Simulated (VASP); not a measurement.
A VASP 6.6.1 single-point calculation on LaAs

INCAR

```
LREAL = .FALSE.
EDIFF = 1E-7
ENCUT = 300
NELM = 120
LASPH = .TRUE.
IBRION = -1
PREC = Accurate
SIGMA = 0.02
LCHARG = .FALSE.
LWAVE = .FALSE.
ISIF = 2
NBANDS = 15
NSW = 0
ISMEAR = -1
GGA = PE
```

KPOINTS

```
KPOINTS created by Atomic Simulation Environment
0
Gamma
8 8 8
0 0 0
```

POSCAR

```
La As
 1.0000000000000000
     0.0000000000000000    3.0365762011999999    3.1020290133000001
     3.0365762011999999    0.0000000000000000    3.1020290133000001
     3.0365762011999999    3.0365762011999999    0.0000000000000000
 La  As
   1   1
Cartesian
  0.0000000000000000  0.0000000000000000  0.0000000000000000
  3.0365762011999999  3.0365762011999999  3.1020290133000001
```

The recommended PBE PAW datasets give the neutral cell 16 valence electrons.

Command

```
mpirun -np 1 vasp_std
```

OSZICAR

```
N       E                     dE             d eps       ncg     rms          rms(c)
DAV:   1     0.106055846613E+03    0.10606E+03   -0.40094E+03  1786   0.862E+02
DAV:   2    -0.282519841089E+01   -0.10888E+03   -0.10057E+03  2143   0.182E+02
DAV:   3    -0.124248949630E+02   -0.95997E+01   -0.92464E+01  2527   0.763E+01
DAV:   4    -0.128425897107E+02   -0.41769E+00   -0.41582E+00  3131   0.127E+01
DAV:   5    -0.128623837965E+02   -0.19794E-01   -0.19792E-01  2355   0.250E+00    0.340E+00
DAV:   6    -0.126674708918E+02    0.19491E+00   -0.63878E-01  2982   0.338E+00    0.207E+00
DAV:   7    -0.126637246439E+02    0.37462E-02   -0.86429E-02  2821   0.169E+00    0.933E-01
DAV:   8    -0.126708902383E+02   -0.71656E-02   -0.22747E-02  3009   0.137E+00    0.201E-01
DAV:   9    -0.126709871088E+02   -0.96871E-04   -0.26700E-03  3013   0.602E-01    0.998E-02
DAV:  10    -0.126709678369E+02    0.19272E-04   -0.96206E-05  2866   0.866E-02    0.527E-02
DAV:  11    -0.126709576078E+02    0.10229E-04   -0.57566E-05  3315   0.576E-02    0.113E-02
DAV:  12    -0.126709576510E+02   -0.43219E-07   -0.47803E-06  3155   0.173E-02    0.149E-03
DAV:  13    -0.126709576449E+02    0.61339E-08   -0.18459E-06  3021   0.810E-03    0.133E-03
DAV:  14    -0.126709575986E+02    0.46349E-07   -0.21055E-07  2560   0.312E-03
   1 F= -.12670958E+02 E0= -.12670773E+02  d E =-.368248E-03
```

From OUTCAR

```
k-points           NKPTS =     59   k-points in BZ     NKDIM =     59   number of bands    NBANDS=     15

   NELECT =      16.0000    total number of electrons

   dimension x,y,z NGX =    28 NGY =   28 NGZ =   24
   dimension x,y,z NGXF=    56 NGYF=   56 NGZF=   48

  energy-cutoff  :      300.00
  volume of cell :       57.21
      direct lattice vectors                 reciprocal lattice vectors
     0.000000000  3.036576201  3.102029013    -0.164659131  0.164659131  0.161184824
     3.036576201  0.000000000  3.102029013     0.164659131 -0.164659131  0.161184824
     3.036576201  3.036576201  0.000000000     0.164659131  0.164659131 -0.161184824

 k-points in reciprocal lattice and weights: KPOINTS created by Atomic Simulation Env
   0.00000000  0.00000000  0.00000000       0.002
   0.12500000  0.00000000  0.00000000       0.016
   0.25000000  0.00000000  0.00000000       0.016
   0.37500000  0.00000000  0.00000000       0.016
   0.50000000  0.00000000  0.00000000       0.008
   0.12500000  0.12500000  0.00000000       0.004
   0.25000000  0.12500000  0.00000000       0.016
   0.37500000  0.12500000  0.00000000       0.016
   ...

 E-fermi :   6.1186

 k-point     1 :       0.0000    0.0000    0.0000
  band No.  band energies     occupation
      1     -25.8500      2.00000
      2      -9.4158      2.00000
      3      -9.4158      2.00000
      4      -9.4100      2.00000
      5      -3.7519      2.00000
      6       6.2174      0.01417
      7       6.2894      0.00039
      8       6.2894      0.00039
      9       7.6957      0.00000
     10       7.8626      0.00000
     11       7.8626      0.00000
     12       8.6060      0.00000
     13       8.6093      0.00000
     14       8.7727      0.00000
     15       9.1389      0.00000

 k-point     2 :       0.1250    0.0000    0.0000
  band No.  band energies     occupation
      1     -25.8440      2.00000
      2      -9.5207      2.00000
      3      -9.4197      2.00000
      4      -9.4185      2.00000
      5      -3.5560      2.00000
      6       5.4980      2.00000
      7       5.7892      2.00000
      8       5.8312      2.00000
      9       7.7976      0.00000
     10       7.9784      0.00000
     11       8.0528      0.00000
     12       8.8012      0.00000
     13       8.8272      0.00000
     14       8.9151      0.00000
     15       9.1448      0.00000

 k-point     3 :       0.2500    0.0000    0.0000
  band No.  band energies     occupation
      1     -25.8294      2.00000
      2      -9.7577      2.00000
      3      -9.4349      2.00000
      4      -9.4290      2.00000
      5      -3.0815      2.00000
      6       4.2670      2.00000
      7       5.0763      2.00000
      8       5.1046      2.00000
      9       7.9292      0.00000
     10       8.3969      0.00000
     11       8.4455      0.00000
     12       8.9636      0.00000
     13       8.9971      0.00000
     14       9.0015      0.00000
     15       9.1494      0.00000

 ...

  Total        1.3120189      1.3120189      0.1968859      0.0000000      0.0000000      0.0000000
  in kB       36.7456953     36.7456953      5.5141805      0.0000000      0.0000000      0.0000000
  external PRESSURE =      26.3351904 kB  Pullay stress =       0.0000000 kB

 POSITION                                       TOTAL-FORCE (eV/Angst)
 -----------------------------------------------------------------------------------
      0.00000      0.00000      0.00000         0.000000     -0.000000      0.000000
      3.03658      3.03658      3.10203        -0.000000      0.000000     -0.000000
 -----------------------------------------------------------------------------------
    total drift:                                0.000000      0.000000      0.000000

  FREE ENERGIE OF THE ION-ELECTRON SYSTEM (eV)
  ---------------------------------------------------
  free  energy   TOTEN  =       -12.6709575986 eV

  energy  without entropy=      -12.6705893508  energy(sigma->0) =      -12.67077347
```

It converged. Results: gap between bands v and c on the k mesh -0.28 eV (bands overlap: a metal); least direct gap on the k mesh 0.00 eV; pressure 2.6 GPa. Band v is the last that the valence electrons fill when counted band by band, and c is the next.

On sound settings PBE gives a gap of -0.28 eV on its mesh and a pressure of 2.8 GPa for the intended cell.

The run took about 16 s on one core of a shared host (Intel Xeon 6975P-C) and held 0.17 GiB at most.
